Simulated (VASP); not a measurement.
Method: LDA (Ceperley-Alder, Perdew-Zunger), VASP's LDA PAW potentials (set 64) (plane waves; VASP).

Input for VASP

**INCAR**
```
! general
SYSTEM  = Be
PREC    = Accurate
ENCUT   = 500
LREAL   = F
LASPH   = T

! electronic loop
EDIFF   = 1E-6
NELM    = 100
ALGO    = Normal

! smearing
ISMEAR  = 1
SIGMA   = 0.1

! ions
IBRION  = 2
NSW     = 40
ISIF    = 3
EDIFFG  = -0.02
PSTRESS = 200

! output
LWAVE   = F
LCHARG  = F
```

**POSCAR**
```
Be
1
    1.0888222735    -1.8858953346     0.0000000000
    1.0888222735     1.8858953346     0.0000000000
    0.0000000000     0.0000000000     3.4446575357
Be
2
Direct
  0.3333330000   0.6666670000   0.2500000000
  0.6666670000   0.3333330000   0.7500000000
```

### KPOINTS
```
K-points
0
Gamma
 19 19 11
```

POTCAR, in this order: Be (LDA.64 set). Program: vasp_std.

Output of the run:

File OUTCAR:
```
 ion  position               nearest neighbor table
   1  0.333  0.667  0.250-   2 2.13   2 2.13   2 2.13   2 2.13   2 2.13   2 2.13
   2  0.667  0.333  0.750-   1 2.13   1 2.13   1 2.13   1 2.13   1 2.13   1 2.13
  LATTYP: Found a hexagonal cell.
 ALAT       =     2.1776444054
 C/A-ratio  =     1.5818273760
 Subroutine PRICEL returns:
 Original cell was already a primitive cell.
 Subroutine GETGRP returns: Found 24 space group operations
The static configuration has the point symmetry D_3d.
 The point group associated with its full space group is D_6h.
The dynamic configuration has the point symmetry D_3d.
 Subroutine INISYM returns: Found 24 space group operations
 Subroutine IBZKPT returns following result:
 Found    240 irreducible k-points:

 Following reciprocal coordinates:
            Coordinates               Weight
  0.000000  0.000000  0.000000      1.000000
  0.052632  0.000000  0.000000      6.000000
  0.105263  0.000000  0.000000      6.000000
  0.157895  0.000000  0.000000      6.000000
  0.210526  0.000000  0.000000      6.000000
  0.263158  0.000000  0.000000      6.000000
  0.315789  0.000000  0.000000      6.000000
...
```

### OSZICAR
```
       N       E                     dE             d eps       ncg     rms          rms(c)
DAV:   1    -0.379147305544E+01   -0.37915E+01   -0.18153E+03  2940   0.537E+02
DAV:   2    -0.844574040175E+01   -0.46543E+01   -0.45921E+01  4242   0.533E+01
DAV:   3    -0.846543579206E+01   -0.19695E-01   -0.19487E-01  3618   0.385E+00
DAV:   4    -0.846544152034E+01   -0.57283E-05   -0.57283E-05  4212   0.626E-02
DAV:   5    -0.846544152102E+01   -0.67385E-09   -0.13327E-08  3480   0.512E-04    0.136E+00
DAV:   6    -0.841633490904E+01    0.49107E-01   -0.34886E-03  3312   0.602E-01    0.822E-01
DAV:   7    -0.839434507433E+01    0.21990E-01   -0.54864E-03  3330   0.740E-01    0.241E-02
DAV:   8    -0.839433473547E+01    0.10339E-04   -0.11972E-05  4308   0.399E-02    0.610E-03
DAV:   9    -0.839433342455E+01    0.13109E-05   -0.69109E-07  3108   0.919E-03    0.569E-04
DAV:  10    -0.839433341394E+01    0.10618E-07   -0.45773E-09  2046   0.761E-04
   1 F= -.66284174E+01 E0= -.66284045E+01  d E =-.662842E+01
       N       E                     dE             d eps       ncg     rms          rms(c)
DAV:   1    -0.830937004572E+01    0.84963E-01   -0.10370E-01  3000   0.389E+00    0.141E-01
DAV:   2    -0.830866186028E+01    0.70819E-03   -0.13589E-04  4386   0.135E-01    0.881E-02
DAV:   3    -0.830827238718E+01    0.38947E-03   -0.70683E-05  3138   0.113E-01    0.443E-03
DAV:   4    -0.830826864522E+01    0.37420E-05   -0.62665E-07  3558   0.979E-03    0.129E-03
DAV:   5    -0.830826837859E+01    0.26662E-06   -0.87097E-08  1722   0.372E-03
   2 F= -.66527985E+01 E0= -.66527936E+01  d E =-.243811E-01
       N       E                     dE             d eps       ncg     rms          rms(c)
DAV:   1    -0.832300164878E+01   -0.14733E-01   -0.17254E-03  3006   0.499E-01    0.187E-02
DAV:   2    -0.832298908165E+01    0.12567E-04   -0.23752E-06  4386   0.173E-02    0.117E-02
DAV:   3    -0.832298208742E+01    0.69942E-05   -0.13006E-06  3060   0.153E-02    0.616E-04
DAV:   4    -0.832298201504E+01    0.72388E-07   -0.12618E-08  1590   0.140E-03
   3 F= -.66533974E+01 E0= -.66533914E+01  d E =-.249800E-01
       N       E                     dE             d eps       ncg     rms          rms(c)
DAV:   1    -0.832486503161E+01   -0.18829E-02   -0.30484E-05  3024   0.665E-02    0.249E-03
DAV:   2    -0.832486480136E+01    0.23024E-06   -0.41440E-08  2832   0.232E-03
   4 F= -.66533887E+01 E0= -.66533826E+01  d E =-.249713E-01
       N       E                     dE             d eps       ncg     rms          rms(c)
DAV:   1    -0.832477756477E+01    0.87467E-04   -0.80473E-04  3630   0.194E-01    0.108E-02
DAV:   2    -0.832477668809E+01    0.87667E-06   -0.30166E-06  3198   0.153E-02
   5 F= -.66534602E+01 E0= -.66534534E+01  d E =-.714233E-04
```

### OUTCAR
```
------------------------ aborting loop because EDIFF is reached ----------------------------------------
  FORCE on cell =-STRESS in cart. coord.  units (eV):
  Direction    XX          YY          ZZ          XY          YZ          ZX
  --------------------------------------------------------------------------------------
  Total        1.6546613      1.6546610      1.6546155      0.0000000      0.0000000      0.0000000
  in kB      198.0069378    198.0068996    198.0014513      0.0000000      0.0000000      0.0000000
  external PRESSURE =      -1.9949038 kB  Pullay stress =     200.0000000 kB
  volume of cell :       13.39
      direct lattice vectors                 reciprocal lattice vectors
     1.067847622 -1.849566157 -0.000000000     0.468231599 -0.270333666  0.000000000
     1.067847622  1.849566157  0.000000000     0.468231599  0.270333666  0.000000000
     0.000000000  0.000000000  3.389457094     0.000000000 -0.000000000  0.295032500
 POSITION                                       TOTAL-FORCE (eV/Angst)
 -----------------------------------------------------------------------------------
      1.06785      0.61652      0.84736        -0.000000     -0.000000      0.000000
      1.06785     -0.61652      2.54209         0.000000      0.000000      0.000000
 -----------------------------------------------------------------------------------
    total drift:                                0.000000     -0.000003      0.000004
  FREE ENERGIE OF THE ION-ELECTRON SYSTEM (eV)
  ---------------------------------------------------
  free  energy   TOTEN  =        -8.3247766881 eV

  energy  without entropy=       -8.3247562580  energy(sigma->0) =       -8.32476988
  enthalpy is  TOTEN    =        -6.6534601732 eV   P V=        1.6713165149

 reached required accuracy - stopping structural energy minimisation
```
(Selected blocks of OUTCAR.)

CONTCAR:
```
Be
   1.00000000000000
     1.0678476219185340   -1.8495661571855355   -0.0000000000000000
     1.0678476219185340    1.8495661571855355    0.0000000000000000
     0.0000000000000000    0.0000000000000000    3.3894570936927080
  Be
     2
Direct
     0.3333330000000032    0.6666669999999968    0.2500000000000000
     0.6666669999999968    0.3333330000000032    0.7500000000000000
```

OUTCAR:
```
 val. band max:        8.1637392512   @ k =   0.3158   0.1053   0.0000

 cond. band min:       8.3617462121   @ k =   0.2632   0.2632   0.0909


 Fermi energy:         8.1696841960

 k-point     1 :       0.0000    0.0000    0.0000
  band No.  band energies     occupation
      1      -3.9109      2.00000
      2       3.0351      2.00000
      3       9.9104     -0.00000
      4      26.2982      0.00000
      5      26.2982      0.00000
      6      29.4375      0.00000

 k-point     2 :       0.0526    0.0000    0.0000
  band No.  band energies     occupation
      1      -3.8282      2.00000
      2       3.1526      2.00000
      3       9.9178     -0.00000
      4      25.5728      0.00000
      5      25.7113      0.00000
      6      29.4704      0.00000

 k-point     3 :       0.1053    0.0000    0.0000
  band No.  band energies     occupation
      1      -3.5797      2.00000
      2       3.5048      2.00000
      3       9.9353     -0.00000
      4      23.7723      0.00000
      5      24.5199      0.00000
      6      29.4996      0.00000

 k-point     4 :       0.1579    0.0000    0.0000
  band No.  band energies     occupation
      1      -3.1649      2.00000
      2       4.0906      2.00000
      3       9.9426     -0.00000
      4      21.5220      0.00000
      5      23.2407      0.00000
      6      29.3167      0.00000

 k-point     5 :       0.2105    0.0000    0.0000
  band No.  band energies     occupation
      1      -2.5830      2.00000
      2       4.9083      2.00000
      3       9.8837     -0.00000
      4      19.2742      0.00000
      5      22.0481      0.00000
      6      27.7760      0.00000

 k-point     6 :       0.2632    0.0000    0.0000
  band No.  band energies     occupation
      1      -1.8346      2.00000
      2       5.9542      2.00000
      3       9.6301     -0.00000
      4      17.3656      0.00000
      5      21.0098      0.00000
      6      25.3170      0.00000
...
```

Energy and stress use the plane-wave basis of the starting cell.

The solid is elemental Be in the hcp structure, a metal: the space between the printed band edges comes from the finite k-mesh and is no band gap. This run relaxes it under an external pressure of 20 GPa. Symmetry was kept, so distortions that lower it aren't found.
